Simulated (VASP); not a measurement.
# TeAs (Pm-3m) in VASP: further runs

Runs on TeAs. Level: r2SCAN. Tasks: single point, relaxation of cell and atoms.

All numbers are computed with VASP 6.6.1; they aren't measurements. Logs are shortened: lines on timing, memory, paths and dates and some standing lists are left out, and cuts for length are marked.

### Step 1. Starting point

It takes space group Pm-3m (No. 221, cubic). The conventional cell has a = 3.484 Å, b = 3.484 Å, c = 3.484 Å, α = 90.00°, β = 90.00°, γ = 90.00°. Te (site symmetry m-3m) has 8 As at 3.02 Å as nearest neighbours. Around As (site symmetry m-3m) lie 8 Te at 3.02 Å.

The cell was built by a generator and needn't be a form met in nature.

### Step 2. Single point, r2SCAN

File POSCAR:

```
TeAs
1.0
    3.4835801213      0.0000000000      0.0000000000
    0.0000000000      3.4835801213      0.0000000000
    0.0000000000      0.0000000000      3.4835801213
Te As
1 1
Direct
    0.0000000000      0.0000000000      0.0000000000
    0.5000000000      0.5000000000      0.5000000000
```

File INCAR.step1:

```
SYSTEM = TeAs
ALGO = Normal
EDIFF = 1E-4
ENCUT = 520
GGA = PE
ISMEAR = 1
LASPH = .True.
LCHARG = .False.
LREAL = .False.
LWAVE = .True.
NBANDS = 12
NELM = 100
PREC = Accurate
SIGMA = 0.05
```

File INCAR.step2:

```
SYSTEM = TeAs
ALGO = Normal
EDIFF = 1E-6
ENCUT = 520
ISIF = 2
ISMEAR = 1
ISTART = 1
LASPH = .True.
LCHARG = .False.
LMIXTAU = .True.
LREAL = .False.
LWAVE = .False.
METAGGA = R2SCAN
NBANDS = 12
NELM = 100
PREC = Accurate
SIGMA = 0.05
```

File KPOINTS:

```
k-points
0
Gamma
  6 6 6
  0 0 0
```

Potentials or basis: VASP PAW PBE potentials, release 64 (Te, As).

Command:

```bash
> cat potpaw_PBE.64/Te/POTCAR potpaw_PBE.64/As/POTCAR > POTCAR
> cp INCAR.step1 INCAR
> mpirun -np 1 vasp_std > vasp.out
> cp INCAR.step2 INCAR
> mpirun -np 1 vasp_std > vasp.out
```

OUTCAR:

```text
SYSTEM = TeAs
   EDIFF = 1E-6
   ENCUT = 520
   ISIF = 2
   ISMEAR = 1
   ISTART = 1
   LASPH = .True.
   LREAL = .False.
   METAGGA = R2SCAN
   NELM = 100
   PREC = Accurate

 ion  position               nearest neighbor table
   1  0.000  0.000  0.000-   2 3.02   2 3.02   2 3.02   2 3.02   2 3.02   2 3.02   2 3.02   2 3.02

   2  0.500  0.500  0.500-   1 3.02   1 3.02   1 3.02   1 3.02   1 3.02   1 3.02   1 3.02   1 3.02

  LATTYP: Found a simple cubic cell.
 ALAT       =     3.4835801213

  Lattice vectors:

 A1 = (   3.4835801213,   0.0000000000,   0.0000000000)
 A2 = (   0.0000000000,   3.4835801213,   0.0000000000)
 A3 = (   0.0000000000,   0.0000000000,   3.4835801213)

Analysis of symmetry for initial positions (statically):
=====================================================================
 Subroutine PRICEL returns:
 Original cell was already a primitive cell.

 Routine SETGRP: Setting up the symmetry group for a
 simple cubic supercell.

 Subroutine GETGRP returns: Found 48 space group operations
[... 9 lines left out ...]

 Routine SETGRP: Setting up the symmetry group for a
 simple cubic supercell.

 Subroutine GETGRP returns: Found 48 space group operations
[... 11 lines left out ...]
                                     Primitive cell

  volume of cell :      42.2744

  direct lattice vectors                    reciprocal lattice vectors
     3.483580121  0.000000000  0.000000000     0.287061002  0.000000000  0.000000000
     0.000000000  3.483580121  0.000000000     0.000000000  0.287061002  0.000000000
     0.000000000  0.000000000  3.483580121     0.000000000  0.000000000  0.287061002

  length of vectors
     3.483580121  3.483580121  3.483580121     0.287061002  0.287061002  0.287061002

  position of ions in fractional coordinates (direct lattice)
     0.000000000  0.000000000  0.000000000
     0.500000000  0.500000000  0.500000000

  ion indices of the primitive-cell ions
   primitive index   ion index
                 1           1
                 2           2

----------------------------------------------------------------------------------------

 KPOINTS: k-points

Automatic generation of k-mesh.
 Grid dimensions read from file:
 generate k-points for:    6    6    6

 Generating k-lattice:

  Cartesian coordinates                     Fractional coordinates (reciprocal lattice)
     0.047843500  0.000000000  0.000000000     0.166666667  0.000000000  0.000000000
     0.000000000  0.047843500  0.000000000     0.000000000  0.166666667  0.000000000
     0.000000000  0.000000000  0.047843500     0.000000000  0.000000000  0.166666667

  Length of vectors
     0.047843500  0.047843500  0.047843500

  Shift w.r.t. Gamma in fractional coordinates (k-lattice)
     0.000000000  0.000000000  0.000000000

 Subroutine IBZKPT returns following result:
 ===========================================

 Found     20 irreducible k-points:

 Following reciprocal coordinates:
            Coordinates               Weight
  0.000000  0.000000  0.000000      1.000000
  0.166667  0.000000  0.000000      6.000000
  0.333333  0.000000  0.000000      6.000000
  0.500000  0.000000  0.000000      3.000000
  0.166667  0.166667  0.000000     12.000000
  0.333333  0.166667  0.000000     24.000000
[... 12 lines left out ...]
  0.500000  0.500000  0.333333      6.000000
  0.500000  0.500000  0.500000      1.000000
   k-points           NKPTS =     20   k-points in BZ     NKDIM =     20   number of bands    NBANDS=     12
   number of dos      NEDOS =    301   number of ions     NIONS =      2
   total plane-waves  NPLWV =  21952
   dimension x,y,z NGX =    28 NGY =   28 NGZ =   28
   dimension x,y,z NGXF=    56 NGYF=   56 NGZF=   56
   ions per type =               1   1
   NGX,Y,Z   is equivalent  to a cutoff of  13.36, 13.36, 13.36 a.u.
   NGXF,Y,Z  is equivalent  to a cutoff of  26.72, 26.72, 26.72 a.u.
 SYSTEM =  TeAs
   PREC   = accura    normal or accurate (medium, high low for compatibility)
   ISTART =      1    job   : 0-new  1-cont  2-samecut
   ICHARG =      0    charge: 1-file 2-atom 10-const
   ISPIN  =      1    spin polarized calculation?
   LNONCOLLINEAR =      F non collinear calculations
   LSORBIT =      F    spin-orbit coupling
   LASPH  =      T    aspherical Exc in radial PAW
   ENCUT  =  520.0 eV  38.22 Ry    6.18 a.u.   6.48  6.48  6.48*2*pi/ulx,y,z
   NELM   =    100;   NELMIN=  2; NELMDL=  0     # of ELM steps
   EDIFF  = 0.1E-05   stopping-criterion for ELM
   LREAL  =      F    real-space projection
   EDIFFG = 0.1E-04   stopping-criterion for IOM
   NSW    =      0    number of steps for IOM
   IBRION =     -1    ionic relax: 0-MD 1-quasi-New 2-CG
   NFREE  =      0    steps in history (QN), initial steepest desc. (CG)
   ISIF   =      2    stress and relaxation
   ISYM   =      2    0-nonsym 1-usesym 2-fastsym
   POTIM  = 0.5000    time-step for ionic-motion
   TEBEG  =    0.0;   TEEND  =   0.0 temperature during run
   PSTRESS=    0.0 pullay stress
   NELECT =      11.0000    total number of electrons
   NUPDOWN=      -1.0000    fix difference up-down
   EMIN   =  10.00;   EMAX   =-10.00  energy-range for DOS
   EFERMI =   0.00;   METHOD = LEGACY
   ISMEAR =     1;   SIGMA  =   0.05  broadening in eV -4-tet -1-fermi 0-gaus
   EFERMI_NEDOS =   21; number of points for ismear=-14 and -15
   IALGO  =     38    algorithm
   IMIX   =      4    mixing-type and parameters
     AMIX     =   0.40;   BMIX     =  1.00
     AMIX_MAG =   1.60;   BMIX_MAG =  1.00
  volume/ion in A,a.u.               =      21.14       142.64
  Fermi-wavevector in a.u.,A,eV,Ry     =   1.045153  1.975053 14.862257  1.092345
  Thomas-Fermi vector in A             =   2.179937
   LORBIT       =      0    0 simple, 1 ext, 2 COOP (PROOUT), +10 PAW based schemes
   METAGGA = R2SCAN    functional components
   LHFCALC =     F    Hartree Fock is set to
   AEXX    =    0.0000 exact exchange contribution
   IVDW    =     0    specifies the selected vdW correction
   LEPSILON=     F    determine dielectric tensor
   LRPA    =     F    only Hartree local field effects (RPA)
 non-spin polarized calculation
 Methfessel and Paxton  Order N= 1 SIGMA  =   0.05
  energy-cutoff  :      520.00
  volume of cell :       42.27
 maximum number of plane-waves:      1155
 NGX is ok and might be reduce to    28
   NGX = 13   NGY = 13   NGZ = 13

 number of electron      10.9999998 magnetization

 Free energy of the ion-electron system (eV)
  ---------------------------------------------------
  ext. energy  EPLUGINS =         0.00000000
  ---------------------------------------------------
  free energy    TOTEN  =       -38.84902180 eV

  energy without entropy =      -38.84889344  energy(sigma->0) =      -38.84897901

 E-fermi :   8.9005     XC(G=0): -11.4466

 val. band max:        8.8521126379   @ k =   0.3333   0.1667   0.0000
 cond. band min:       8.9132343219   @ k =   0.5000   0.3333   0.3333
 fundamental gap:      0.0611216840
 Fermi energy:         8.9004571521

 k-point     1 :       0.0000    0.0000    0.0000
  band No.  band energies     occupation
      1      -7.2930      2.00000
      2       1.3209      2.00000
      3       5.5565      2.00000
      4       5.5565      2.00000
      5       5.5565      2.00000
      6      12.0770      0.00000
      7      12.0770      0.00000
      8      14.0841      0.00000
      9      14.0841      0.00000
     10      14.0841      0.00000
     11      20.8617      0.00000
     12      20.8617      0.00000

 k-point     2 :       0.1667    0.0000    0.0000
  band No.  band energies     occupation
      1      -6.9462      2.00000
      2       0.2352      2.00000
      3       5.5905      2.00000
      4       5.9196      2.00000
      5       5.9196      2.00000
      6      12.4007      0.00000
      7      12.6741      0.00000
      8      13.0438      0.00000
      9      13.0438      0.00000
     10      14.1041      0.00000
     11      20.1980      0.00000
     12      20.6406      0.00000

 k-point     3 :       0.3333    0.0000    0.0000
  band No.  band energies     occupation
      1      -5.9191      2.00000
      2      -2.0137      2.00000
      3       6.3300      2.00000
      4       6.9875      2.00000
      5       6.9875      2.00000
      6      10.2395      0.00000
      7      10.8682      0.00000
      8      10.8682      0.00000
      9      13.3724      0.00000
     10      17.2746      0.00000
     11      18.3743      0.00000
     12      21.3604      0.00000

 k-point     4 :       0.5000    0.0000    0.0000
  band No.  band energies     occupation
      1      -4.4864      2.00000
      2      -3.9573      2.00000
      3       7.4536      2.00000
      4       8.4821      2.00000
      5       8.5776      2.00000
      6       8.5776      2.00000
      7       8.8131      2.03314
      8       8.8131      2.03314
      9      14.9167      0.00000
     10      15.0782      0.00000
     11      22.7411      0.00000
     12      22.9425      0.00000

 k-point     5 :       0.1667    0.1667    0.0000
  band No.  band energies     occupation
      1      -6.6018      2.00000
      2      -0.1853      2.00000
      3       3.9834      2.00000
      4       6.2727      2.00000
      5       7.3784      2.00000
      6      10.3890      0.00000
      7      12.4924      0.00000
      8      13.6216      0.00000
      9      13.7198      0.00000
     10      15.0002      0.00000
     11      18.8281      0.00000
     12      18.8641      0.00000

 k-point     6 :       0.3333    0.1667    0.0000
  band No.  band energies     occupation
      1      -5.5852      2.00000
      2      -1.8496      2.00000
      3       3.9274      2.00000
      4       7.3051      2.00000
      5       7.5496      2.00000
      6       8.8521      2.04268
      7      10.8719      0.00000
      8      12.3914      0.00000
      9      14.9931      0.00000
     10      17.8923      0.00000
     11      18.6723      0.00000
     12      18.7806      0.00000

 k-point     7 :       0.5000    0.1667    0.0000
  band No.  band energies     occupation
      1      -4.1847      2.00000
      2      -3.6585      2.00000
      3       5.2262      2.00000
      4       5.4756      2.00000
      5       8.8335      2.06748
      6       9.0153     -0.00546
      7      10.2978      0.00000
      8      10.6534      0.00000
      9      16.4684      0.00000
     10      16.4911      0.00000
     11      19.7790      0.00000
     12      20.0517      0.00000

 k-point     8 :       0.3333    0.3333    0.0000
  band No.  band energies     occupation
      1      -4.6159      2.00000
      2      -1.8656      2.00000
      3       2.1215      2.00000
      4       4.8074      2.00000
      5       8.2047      2.00000
      6      10.2388      0.00000
      7      10.5397      0.00000
      8      12.8246      0.00000
      9      16.7915      0.00000
     10      17.1055      0.00000
     11      17.4257      0.00000
     12      19.3183      0.00000
[... 106 lines left out ...]
 k-point    16 :       0.5000    0.5000    0.1667
  band No.  band energies     occupation
      1      -2.5252      2.00000
      2      -2.0236      2.00000
      3       1.8123      2.00000
      4       1.8123      2.00000
      5       8.0193      2.00000
      6       8.2041      2.00000
      7      10.2466      0.00000
      8      10.2466      0.00000
      9      18.1897      0.00000
     10      18.8742      0.00000
     11      19.0380      0.00000
     12      19.0380      0.00000

 k-point    17 :       0.3333    0.3333    0.3333
  band No.  band energies     occupation
      1      -3.4118      2.00000
      2      -1.4985      2.00000
      3       3.5954      2.00000
      4       3.5954      2.00000
      5       4.5454      2.00000
      6       7.9052      2.00000
      7       7.9052      2.00000
      8      10.7718      0.00000
      9      18.7739      0.00000
     10      21.5123      0.00000
     11      21.5123      0.00000
     12      22.1669      0.00000

 k-point    18 :       0.5000    0.3333    0.3333
  band No.  band energies     occupation
      1      -2.3982      2.00000
      2      -1.9633      2.00000
      3       3.2480      2.00000
      4       3.5071      2.00000
      5       5.1171      2.00000
      6       5.7522      2.00000
      7       8.9132      0.58274
      8       8.9189      0.42022
      9      20.3363      0.00000
     10      20.9155      0.00000
     11      22.5092      0.00000
     12      22.9092      0.00000

 k-point    19 :       0.5000    0.5000    0.3333
  band No.  band energies     occupation
      1      -1.8941      2.00000
      2      -1.5215      2.00000
      3       2.9207      2.00000
      4       2.9207      2.00000
      5       5.5317      2.00000
      6       6.0600      2.00000
      7       7.2973      2.00000
      8       7.2973      2.00000
      9      22.3438      0.00000
     10      22.6991      0.00000
     11      22.6991      0.00000
     12      23.4265      0.00000

 k-point    20 :       0.5000    0.5000    0.5000
  band No.  band energies     occupation
      1      -1.4728      2.00000
      2      -1.2071      2.00000
      3       4.4282      2.00000
      4       4.4282      2.00000
      5       4.4282      2.00000
      6       5.1414      2.00000
      7       5.1414      2.00000
      8       5.1414      2.00000
      9      25.0210      0.00000
     10      25.0210      0.00000
     11      25.0210      0.00000
     12      27.0855      0.00000

------------------------ aborting loop because EDIFF is reached ----------------------------------------

  FORCE on cell =-STRESS in cart. coord.  units (eV):
  Direction    XX          YY          ZZ          XY          YZ          ZX
  --------------------------------------------------------------------------------------
  -------------------------------------------------------------------------------------
  Total        2.6068881      2.6068881      2.6068881      0.0000000      0.0000000      0.0000000
  in kB       98.7996852     98.7996852     98.7996852      0.0000000      0.0000000      0.0000000
  external PRESSURE =      98.7996852 kB  Pullay stress =       0.0000000 kB

 VOLUME and BASIS-vectors are now :
 -----------------------------------------------------------------------------
  energy-cutoff  :      520.00
  volume of cell :       42.27
      direct lattice vectors                 reciprocal lattice vectors
     3.483580121  0.000000000  0.000000000     0.287061002  0.000000000  0.000000000
     0.000000000  3.483580121  0.000000000     0.000000000  0.287061002  0.000000000
     0.000000000  0.000000000  3.483580121     0.000000000  0.000000000  0.287061002

 POSITION                                       TOTAL-FORCE (eV/Angst)
 -----------------------------------------------------------------------------------
      0.00000      0.00000      0.00000         0.000000      0.000000      0.000000
      1.74179      1.74179      1.74179         0.000000      0.000000      0.000000
 -----------------------------------------------------------------------------------
    total drift:                                0.000000      0.000000      0.000000

  FREE ENERGIE OF THE ION-ELECTRON SYSTEM (eV)
  ---------------------------------------------------
  free  energy   TOTEN  =       -38.8490217976 eV

  energy  without entropy=      -38.8488934402  energy(sigma->0) =      -38.84897901
```

It took 26 s on 1 thread of Intel Xeon Platinum 8559C (Emerald Rapids), shared host; peak memory 0.16 GiB.

What came out:

| Item | Value |
| --- | --- |
| Free energy | -38.8490 eV |
| Pressure | 9.9 GPa |
| Band gap on the k mesh | none (metal or under the smearing width) |

Caveat: the PAW data sets were made with another functional, which shifts forces and pressure a little. The run has no spin-orbit coupling, so splittings on Te are missing.

[end of part 1 of 5]
